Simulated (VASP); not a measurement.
All values below come from PBE GGA, VASP's PBE PAW potentials (set 64) (plane waves; VASP).

Input for VASP

File POSCAR:
```
Sr(210) slab
1
    7.3722056972    -0.0000000000    -0.0000000000
    4.9148034681     5.4949173132     0.0000000000
    0.0000000000     0.0000000000    31.0021386327
Sr
12
Direct
  0.3500000000   0.3500000000   0.2612150000
  0.6500000000   0.6500000000   0.3046300000
  0.9500000000   0.9500000000   0.3480460000
  0.2500000000   0.2500000000   0.3914610000
  0.5500000000   0.5500000000   0.4348770000
  0.8500000000   0.8500000000   0.4782920000
  0.1500000000   0.1500000000   0.5217080000
  0.4500000000   0.4500000000   0.5651230000
  0.7500000000   0.7500000000   0.6085390000
  0.0500000000   0.0500000000   0.6519540000
  0.3500000000   0.3500000000   0.6953700000
  0.6500000000   0.6500000000   0.7387850000
```

**INCAR**
```
SYSTEM = Sr(210) slab
PREC = Normal
ENCUT = 400
EDIFF = 1E-5
NELM = 100
ALGO = Normal
LREAL = .FALSE.
LASPH = .TRUE.
ISMEAR = 1
SIGMA = 0.1
GGA = PE
LMAXMIX = 4
LWAVE = .TRUE.
LCHARG = .FALSE.
NELMIN = 4
LDIPOL = .TRUE.
IDIPOL = 3
DIPOL = 0.5 0.5 0.5
IBRION = 2
ISIF = 2
NSW = 50
EDIFFG = -0.03
```

File KPOINTS:
```
Automatic
0
gamma
 5 5 1
```

POTCAR, in this order: Sr_sv (PBE.64 set). Program: vasp_std.

The run wrote:

File OUTCAR:
```
 ion  position               nearest neighbor table
   1  0.350  0.350  0.261-   4 4.26   2 4.26   2 4.26   2 4.26   3 4.26   3 4.26
   2  0.650  0.650  0.305-   1 4.26   1 4.26   1 4.26   4 4.26   4 4.26   3 4.26   3 4.26   3 4.26
                             5 4.26
   3  0.950  0.950  0.348-   6 4.26   4 4.26   4 4.26   4 4.26   1 4.26   5 4.26   1 4.26   5 4.26
                             2 4.26   2 4.26   2 4.26
   4  0.250  0.250  0.391-   1 4.26   3 4.26   3 4.26   3 4.26   2 4.26   6 4.26   2 4.26   6 4.26
                             5 4.26   5 4.26   5 4.26   7 4.26
   5  0.550  0.550  0.435-   8 4.26   6 4.26   6 4.26   6 4.26   7 4.26   3 4.26   7 4.26   3 4.26
                             4 4.26   4 4.26   4 4.26   2 4.26
   6  0.850  0.850  0.478-   3 4.26   5 4.26   5 4.26   5 4.26   8 4.26   4 4.26   8 4.26   4 4.26
                             7 4.26   7 4.26   7 4.26   9 4.26
   7  0.150  0.150  0.522-  10 4.26   8 4.26   8 4.26   8 4.26   5 4.26   9 4.26   5 4.26   9 4.26
                             6 4.26   6 4.26   6 4.26   4 4.26
   8  0.450  0.450  0.565-   5 4.26   7 4.26   7 4.26   7 4.26   6 4.26  10 4.26   6 4.26  10 4.26
                             9 4.26   9 4.26   9 4.26  11 4.26
   9  0.750  0.750  0.609-  12 4.26  10 4.26  10 4.26  10 4.26  11 4.26   7 4.26  11 4.26   7 4.26
                             8 4.26   8 4.26   8 4.26   6 4.26
  10  0.050  0.050  0.652-   7 4.26   9 4.26   9 4.26   9 4.26  12 4.26   8 4.26  12 4.26   8 4.26
                            11 4.26  11 4.26  11 4.26
  11  0.350  0.350  0.695-  12 4.26  12 4.26  12 4.26   9 4.26   9 4.26  10 4.26  10 4.26  10 4.26
                             8 4.26
  12  0.650  0.650  0.739-   9 4.26  11 4.26  11 4.26  11 4.26  10 4.26  10 4.26
  LATTYP: Found a base centered orthorhombic cell.
 ALAT       =     6.0193805325
 B/A-ratio  =     2.2360679808
 C/A-ratio  =     5.1503868987
 Subroutine PRICEL returns:
 Original cell was already a primitive cell.
 Subroutine GETGRP returns: Found  4 space group operations
The static configuration has the point symmetry C_2h.
The dynamic configuration has the point symmetry C_2h.
 Subroutine INISYM returns: Found  4 space group operations
 Subroutine IBZKPT returns following result:
 Found      9 irreducible k-points:

 Following reciprocal coordinates:
            Coordinates               Weight
  0.000000  0.000000  0.000000      1.000000
  0.200000  0.000000  0.000000      4.000000
...
```

### OSZICAR
```
       N       E                     dE             d eps       ncg     rms          rms(c)
DAV:   1     0.699470979922E+03    0.69947E+03   -0.48879E+04  1768   0.106E+03
DAV:   2     0.658733760231E+02   -0.63360E+03   -0.62421E+03  1448   0.279E+02
DAV:   3    -0.106108251303E+02   -0.76484E+02   -0.75691E+02  1912   0.590E+01
DAV:   4    -0.187826694922E+02   -0.81718E+01   -0.81088E+01  2128   0.209E+01
DAV:   5    -0.194144224128E+02   -0.63175E+00   -0.63050E+00  1984   0.461E+00    0.432E+01
DAV:   6    -0.197524724830E+02   -0.33805E+00   -0.27621E+01  1720   0.968E+00    0.268E+01
DAV:   7    -0.211588229010E+02   -0.14064E+01   -0.50326E+01  1768   0.859E+00    0.317E+01
DAV:   8    -0.177466078561E+02    0.34122E+01   -0.15884E+01  1736   0.507E+00    0.798E+00
DAV:   9    -0.175353622395E+02    0.21125E+00   -0.30183E+00  1808   0.266E+00    0.380E+00
DAV:  10    -0.175509231894E+02   -0.15561E-01   -0.38780E-01  1632   0.934E-01    0.251E+00
DAV:  11    -0.175384318176E+02    0.12491E-01   -0.40925E-02  1680   0.348E-01    0.180E+00
DAV:  12    -0.175309807219E+02    0.74511E-02   -0.39036E-02  1744   0.605E-01    0.676E-01
DAV:  13    -0.175304429408E+02    0.53778E-03   -0.27588E-02  1720   0.285E-01    0.378E-01
DAV:  14    -0.175307524438E+02   -0.30950E-03   -0.36032E-03  1864   0.105E-01    0.206E-01
DAV:  15    -0.175309869472E+02   -0.23450E-03   -0.18533E-03  1712   0.739E-02    0.873E-02
DAV:  16    -0.175311499239E+02   -0.16298E-03   -0.47215E-04  1176   0.400E-02    0.358E-02
DAV:  17    -0.175312825950E+02   -0.13267E-03   -0.14044E-04  1272   0.198E-02    0.333E-02
DAV:  18    -0.175313742439E+02   -0.91649E-04   -0.69235E-05  1160   0.165E-02    0.219E-02
DAV:  19    -0.175314423842E+02   -0.68140E-04   -0.70947E-05  1176   0.158E-02    0.985E-03
DAV:  20    -0.175314669758E+02   -0.24592E-04   -0.16567E-05  1128   0.644E-03    0.571E-03
DAV:  21    -0.175314829320E+02   -0.15956E-04   -0.62712E-06   984   0.410E-03    0.447E-03
DAV:  22    -0.175314919407E+02   -0.90087E-05   -0.22767E-06   920   0.280E-03
   1 F= -.17531492E+02 E0= -.17531311E+02  d E =-.175315E+02
       N       E                     dE             d eps       ncg     rms          rms(c)
DAV:   1    -0.175324223039E+02   -0.93937E-03   -0.15045E-01  1328   0.130E+00    0.101E-01
DAV:   2    -0.175326856260E+02   -0.26332E-03   -0.34136E-03  1440   0.203E-01    0.522E-02
DAV:   3    -0.175327198744E+02   -0.34248E-04   -0.56447E-04  1912   0.474E-02    0.642E-02
DAV:   4    -0.175327025486E+02    0.17326E-04   -0.81784E-05  1120   0.176E-02    0.174E-02
DAV:   5    -0.175327066523E+02   -0.41037E-05   -0.10667E-05  1072   0.741E-03
   2 F= -.17532707E+02 E0= -.17532516E+02  d E =-.121471E-02
       N       E                     dE             d eps       ncg     rms          rms(c)
DAV:   1    -0.175333341748E+02   -0.63163E-03   -0.13531E+00  1296   0.388E+00    0.299E-01
DAV:   2    -0.175356761641E+02   -0.23420E-02   -0.30725E-02  1360   0.609E-01    0.152E-01
DAV:   3    -0.175359531247E+02   -0.27696E-03   -0.48663E-03  1992   0.140E-01    0.185E-01
DAV:   4    -0.175357976075E+02    0.15552E-03   -0.70551E-04  1424   0.500E-02    0.495E-02
DAV:   5    -0.175358087258E+02   -0.11118E-04   -0.95694E-05  1328   0.195E-02    0.267E-02
DAV:   6    -0.175358114835E+02   -0.27577E-05   -0.62745E-06  1016   0.759E-03
   3 F= -.17535811E+02 E0= -.17535594E+02  d E =-.431954E-02
       N       E                     dE             d eps       ncg     rms          rms(c)
DAV:   1    -0.175298148124E+02    0.59939E-02   -0.54112E+00  1296   0.776E+00    0.600E-01
DAV:   2    -0.175391898637E+02   -0.93751E-02   -0.12324E-01  1312   0.122E+00    0.295E-01
DAV:   3    -0.175402887825E+02   -0.10989E-02   -0.19186E-02  2008   0.280E-01    0.361E-01
DAV:   4    -0.175396823492E+02    0.60643E-03   -0.27951E-03  1688   0.102E-01    0.961E-02
DAV:   5    -0.175397245288E+02   -0.42180E-04   -0.36369E-04  1544   0.377E-02    0.518E-02
DAV:   6    -0.175397355291E+02   -0.11000E-04   -0.27238E-05  1208   0.129E-02    0.286E-02
DAV:   7    -0.175397387027E+02   -0.31736E-05   -0.11245E-05   960   0.989E-03
   4 F= -.17539739E+02 E0= -.17539477E+02  d E =-.824676E-02
```

OUTCAR:
```
------------------------ aborting loop because EDIFF is reached ----------------------------------------
  FORCE on cell =-STRESS in cart. coord.  units (eV):
  Direction    XX          YY          ZZ          XY          YZ          ZX
  --------------------------------------------------------------------------------------
  Total       -0.8793237     -1.3352390     -0.0421560      0.2548646      0.0981432      0.2194550
  in kB       -1.1217837     -1.7034106     -0.0537798      0.3251395      0.1252047      0.2799664
  external PRESSURE =      -0.9596580 kB  Pullay stress =       0.0000000 kB
  volume of cell :     1255.89
      direct lattice vectors                 reciprocal lattice vectors
     7.372205697  0.000000000  0.000000000     0.135644615 -0.121324232  0.000000000
     4.914803468  5.494917313  0.000000000     0.000000000  0.181986360  0.000000000
     0.000000000  0.000000000 31.002138633     0.000000000  0.000000000  0.032255839
 POSITION                                       TOTAL-FORCE (eV/Angst)
 -----------------------------------------------------------------------------------
      4.28687      1.91715      8.10451        -0.024554     -0.010981     -0.006821
      7.98296      3.57009      9.47568        -0.010095     -0.004515      0.022439
     11.67358      5.22058     10.76669         0.013591      0.006078     -0.021614
      3.08731      1.38069     12.10972         0.015597      0.006975     -0.001397
      6.76273      3.02439     13.47545         0.008871      0.003967      0.002130
     10.44749      4.67226     14.81871        -0.003458     -0.001547     -0.008887
      1.83951      0.82266     16.18343         0.003458      0.001547      0.008887
      5.52428      2.47053     17.52669        -0.008871     -0.003967     -0.002130
      9.19970      4.11423     18.89242        -0.015597     -0.006975      0.001397
      0.61343      0.27433     20.23545        -0.013591     -0.006078      0.021614
      4.30405      1.92483     21.52646         0.010095      0.004515     -0.022439
      8.00014      3.57777     22.89763         0.024554      0.010981      0.006821
 -----------------------------------------------------------------------------------
    total drift:                               -0.000000     -0.000000     -0.000000
  FREE ENERGIE OF THE ION-ELECTRON SYSTEM (eV)
  ---------------------------------------------------
  free  energy   TOTEN  =       -17.5397387027 eV

  energy  without entropy=      -17.5389547655  energy(sigma->0) =      -17.53947739

 reached required accuracy - stopping structural energy minimisation
```
(Selected blocks of OUTCAR.)

### CONTCAR
```
Sr(210) slab
   1.00000000000000
     7.3722056972000001    0.0000000000000000    0.0000000000000000
     4.9148034680999997    5.4949173132000002    0.0000000000000000
     0.0000000000000000    0.0000000000000000   31.0021386326999995
  Sr
    12
Direct
     0.3488946165899349    0.3488946165899349    0.2614176637561560
     0.6497069688335443    0.6497069688335443    0.3056460891500088
     0.9500748973625396    0.9500748973625396    0.3472885282362083
     0.2512664204811870    0.2512664204811870    0.3906092917428083
     0.5503968934193090    0.5503968934193090    0.4346619290749785
     0.8502878173018017    0.8502878173018017    0.4779898724980183
     0.1497121826981983    0.1497121826981983    0.5220101275019817
     0.4496031065806911    0.4496031065806911    0.5653380709250215
     0.7487335795188129    0.7487335795188129    0.6093907082571917
     0.0499251026374603    0.0499251026374603    0.6527114717637917
     0.3502930311664558    0.3502930311664558    0.6943539108499912
     0.6511053834100650    0.6511053834100650    0.7385823362438440
```

The cell is a thin slab with vacuum, built from Sr (fcc): (210) face.
